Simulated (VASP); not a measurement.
Level of theory: MS2 meta-GGA, VASP's PBE PAW potentials (set 64) (plane waves; VASP).

VASP ran on this input.

KPOINTS:
```
K-points
0
gamma
8 8 8
```

**INCAR**
```
SYSTEM = Mg2Sn
PREC = Accurate; ENCUT = 520; LREAL = .False.
LASPH = .True.
EDIFF = 1E-7; NELM = 100; ALGO = Normal
LMAXMIX = 4; LMIXTAU = .True.
ISMEAR = 1; SIGMA = 0.1
METAGGA = MS2
ISIF = 2
LWAVE = .False.; LCHARG = .False.
```

File POSCAR:
```
Mg2Sn
1
    0.0000000000     3.3382165705     3.3382165705
    3.3382165705     0.0000000000     3.3382165705
    3.3382165705     3.3382165705     0.0000000000
Mg Sn
2 1
Direct
  0.2500000000   0.2500000000   0.2500000000
  0.7500000000   0.7500000000   0.7500000000
  0.0000000000   0.0000000000   0.0000000000
```

POTCAR, in this order: Mg Sn_d (PBE.64 set). Program: vasp_std.

Output of the run:

**OSZICAR**
```
       N       E                     dE             d eps       ncg     rms          rms(c)
DAV:   1     0.758656662996E+02    0.75866E+02   -0.80199E+03   759   0.135E+03
DAV:   2    -0.140216750678E+02   -0.89887E+02   -0.88115E+02   774   0.311E+02
DAV:   3    -0.206469353513E+02   -0.66253E+01   -0.65203E+01   974   0.818E+01
DAV:   4    -0.208109877887E+02   -0.16405E+00   -0.16400E+00   892   0.144E+01
DAV:   5    -0.208175345578E+02   -0.65468E-02   -0.65730E-02  1061   0.266E+00    0.721E+00
DAV:   6    -0.110831997477E+02    0.97343E+01   -0.85772E+00   754   0.470E+01    0.345E+00
DAV:   7    -0.119058142419E+02   -0.82261E+00   -0.37476E+00   754   0.299E+01    0.200E+00
DAV:   8    -0.110202904818E+02    0.88552E+00   -0.16261E+00   754   0.127E+01    0.115E+00
DAV:   9    -0.110319519798E+02   -0.11661E-01   -0.42606E-02   889   0.213E+00    0.408E-01
DAV:  10    -0.110339977179E+02   -0.20457E-02   -0.13405E-02   899   0.211E+00    0.361E-01
DAV:  11    -0.110325628011E+02    0.14349E-02   -0.14107E-02   794   0.198E+00    0.118E-01
DAV:  12    -0.110329040559E+02   -0.34125E-03   -0.23103E-03   909   0.793E-01    0.553E-02
DAV:  13    -0.110333268951E+02   -0.42284E-03   -0.89162E-04   779   0.409E-01    0.209E-02
DAV:  14    -0.110331915784E+02    0.13532E-03   -0.45282E-05   924   0.803E-02    0.286E-02
DAV:  15    -0.110334435972E+02   -0.25202E-03   -0.14836E-04   784   0.152E-01    0.252E-02
DAV:  16    -0.110336753937E+02   -0.23180E-03   -0.57286E-04   764   0.269E-01    0.134E-02
DAV:  17    -0.110337765042E+02   -0.10111E-03   -0.12800E-04   839   0.133E-01    0.203E-02
DAV:  18    -0.110337841653E+02   -0.76611E-05   -0.52183E-06   844   0.331E-02    0.186E-02
DAV:  19    -0.110337885407E+02   -0.43754E-05   -0.75784E-06   794   0.328E-02    0.174E-02
DAV:  20    -0.110337840852E+02    0.44555E-05   -0.15783E-06   824   0.201E-02    0.111E-02
DAV:  21    -0.110337824820E+02    0.16032E-05   -0.69740E-07   789   0.919E-03    0.105E-02
DAV:  22    -0.110337827479E+02   -0.26589E-06   -0.26925E-07   803   0.884E-03    0.534E-03
DAV:  23    -0.110337793128E+02    0.34351E-05   -0.14699E-07   595   0.581E-03    0.244E-03
DAV:  24    -0.110337797265E+02   -0.41369E-06   -0.42025E-08   447   0.332E-03    0.110E-03
DAV:  25    -0.110337762121E+02    0.35144E-05   -0.25853E-08   422   0.219E-03    0.112E-04
DAV:  26    -0.110337772454E+02   -0.10333E-05   -0.66492E-09   422   0.131E-03    0.463E-05
DAV:  27    -0.110337769514E+02    0.29397E-06   -0.17441E-09   407   0.615E-04    0.148E-05
DAV:  28    -0.110337770040E+02   -0.52586E-07   -0.26231E-10   422   0.200E-04
   1 F= -.11033777E+02 E0= -.11033851E+02  d E =0.222726E-03
```

File OUTCAR:
```
------------------------ aborting loop because EDIFF is reached ----------------------------------------
  FORCE on cell =-STRESS in cart. coord.  units (eV):
  Direction    XX          YY          ZZ          XY          YZ          ZX
  --------------------------------------------------------------------------------------
  Total        0.6984372      0.6984372      0.6984372     -0.0000000      0.0000000     -0.0000000
  in kB       15.0405751     15.0405751     15.0405751     -0.0000000      0.0000000     -0.0000000
  external PRESSURE =      15.0405751 kB  Pullay stress =       0.0000000 kB
  volume of cell :       74.40
      direct lattice vectors                 reciprocal lattice vectors
     0.000000000  3.338216571  3.338216571    -0.149780576  0.149780576  0.149780576
     3.338216571  0.000000000  3.338216571     0.149780576 -0.149780576  0.149780576
     3.338216571  3.338216571  0.000000000     0.149780576  0.149780576 -0.149780576
 POSITION                                       TOTAL-FORCE (eV/Angst)
 -----------------------------------------------------------------------------------
      1.66911      1.66911      1.66911        -0.000000     -0.000000      0.000000
      5.00732      5.00732      5.00732         0.000000      0.000000     -0.000000
      0.00000      0.00000      0.00000         0.000000     -0.000000      0.000000
 -----------------------------------------------------------------------------------
    total drift:                               -0.000000      0.000000      0.000000
  FREE ENERGIE OF THE ION-ELECTRON SYSTEM (eV)
  ---------------------------------------------------
  free  energy   TOTEN  =       -11.0337770040 eV

  energy  without entropy=      -11.0339997300  energy(sigma->0) =      -11.03385125
```
(Selected blocks of OUTCAR.)

The compound is Mg2Sn in the antifluorite structure. This cell is one point of a volume scan, at 0.97 of the reference volume.
